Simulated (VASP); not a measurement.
Calculation: PBE GGA, VASP's PBE PAW potentials (set 64) (plane waves; VASP 6.6.1).

A VASP calculation is set up with these files.

### INCAR
```
SYSTEM = BAs
PREC = Accurate
ENCUT = 520
EDIFF = 1E-8
NELM = 100
ALGO = Normal
LREAL = .FALSE.
LASPH = .TRUE.
ISMEAR = 0
SIGMA = 0.05
GGA = PE
LMAXMIX = 4
LWAVE = .FALSE.
LCHARG = .FALSE.
IBRION = 1
ISIF = 2
NSW = 30
EDIFFG = -0.001
```

POSCAR:
```
BAs
1.0
  0.0000000000   2.4554494521   2.4554494521
  2.4554494521   0.0000000000   2.4554494521
  2.4554494521   2.4554494521   0.0000000000
B As
1 1
Direct
  0.0000000000   0.0000000000   0.0000000000
  0.2500000000   0.2500000000   0.2500000000
```

**KPOINTS**
```
kpoints
0
G
 8 8 8
0 0 0
```

POTCAR, in this order: B As (PBE.64 set). Program: vasp_std.

Output of the run:

OUTCAR:
```
 ion  position               nearest neighbor table
   1  0.000  0.000  0.000-   2 2.13   2 2.13   2 2.13   2 2.13
   2  0.250  0.250  0.250-   1 2.13   1 2.13   1 2.13   1 2.13
  LATTYP: Found a face centered cubic cell.
 ALAT       =     4.9108989042
 Subroutine PRICEL returns:
 Original cell was already a primitive cell.
 Subroutine GETGRP returns: Found 24 space group operations
The static configuration has the point symmetry T_d .
The dynamic configuration has the point symmetry T_d .
 Subroutine INISYM returns: Found 24 space group operations
 Subroutine IBZKPT returns following result:
 Found     29 irreducible k-points:

 Following reciprocal coordinates:
            Coordinates               Weight
  0.000000  0.000000  0.000000      1.000000
  0.125000  0.000000  0.000000      8.000000
  0.250000  0.000000  0.000000      8.000000
  0.375000  0.000000  0.000000      8.000000
  0.500000  0.000000  0.000000      4.000000
  0.125000  0.125000  0.000000      6.000000
  0.250000  0.125000  0.000000     24.000000
  0.375000  0.125000  0.000000     24.000000
  0.500000  0.125000  0.000000     24.000000
...
```

### OSZICAR
```
       N       E                     dE             d eps       ncg     rms          rms(c)
DAV:   1     0.127499115044E+02    0.12750E+02   -0.37009E+03   464   0.864E+02
DAV:   2    -0.115133890761E+02   -0.24263E+02   -0.23320E+02   696   0.103E+02
DAV:   3    -0.118654487763E+02   -0.35206E+00   -0.35206E+00   560   0.168E+01
DAV:   4    -0.118659342322E+02   -0.48546E-03   -0.48546E-03   672   0.681E-01
DAV:   5    -0.118659344571E+02   -0.22482E-06   -0.22481E-06   536   0.108E-02    0.438E+00
DAV:   6    -0.114207319461E+02    0.44520E+00   -0.15520E+00   480   0.616E+00    0.218E+00
DAV:   7    -0.113795787254E+02    0.41153E-01   -0.14608E-01   640   0.237E+00    0.897E-01
DAV:   8    -0.113738692456E+02    0.57095E-02   -0.20078E-02   504   0.985E-01    0.102E-01
DAV:   9    -0.113741726924E+02   -0.30345E-03   -0.66341E-04   592   0.195E-01    0.555E-02
DAV:  10    -0.113743650821E+02   -0.19239E-03   -0.30579E-04   560   0.127E-01    0.152E-02
DAV:  11    -0.113743716959E+02   -0.66138E-05   -0.14139E-05   696   0.283E-02    0.113E-02
DAV:  12    -0.113743715917E+02    0.10418E-06   -0.25359E-06   472   0.113E-02    0.189E-03
DAV:  13    -0.113743716149E+02   -0.23130E-07   -0.71090E-08   696   0.218E-03    0.967E-04
DAV:  14    -0.113743717359E+02   -0.12103E-06   -0.17237E-08   424   0.974E-04    0.516E-05
DAV:  15    -0.113743717291E+02    0.67942E-08   -0.59288E-10   232   0.209E-04
   1 F= -.11374372E+02 E0= -.11374372E+02  d E =-.113744E+02
```

OUTCAR:
```
------------------------ aborting loop because EDIFF is reached ----------------------------------------
  FORCE on cell =-STRESS in cart. coord.  units (eV):
  Direction    XX          YY          ZZ          XY          YZ          ZX
  --------------------------------------------------------------------------------------
  Total       -1.2574664     -1.2574664     -1.2574664      0.0000000     -0.0000000     -0.0000000
  in kB      -68.0430818    -68.0430818    -68.0430818      0.0000000     -0.0000000     -0.0000000
  external PRESSURE =     -68.0430818 kB  Pullay stress =       0.0000000 kB
  volume of cell :       29.61
      direct lattice vectors                 reciprocal lattice vectors
     0.000000000  2.455449452  2.455449452    -0.203628708  0.203628708  0.203628708
     2.455449452  0.000000000  2.455449452     0.203628708 -0.203628708  0.203628708
     2.455449452  2.455449452  0.000000000     0.203628708  0.203628708 -0.203628708
  FREE ENERGIE OF THE ION-ELECTRON SYSTEM (eV)
  ---------------------------------------------------
  free  energy   TOTEN  =       -11.3743717291 eV

  energy  without entropy=      -11.3743717291  energy(sigma->0) =      -11.37437173

 reached required accuracy - stopping structural energy minimisation
```
(Selected blocks of OUTCAR.)

The compound is BAs in the zinc blende structure. This cell is one point of a volume scan, at 1.06 of the reference volume. The start is the result of an earlier pass.
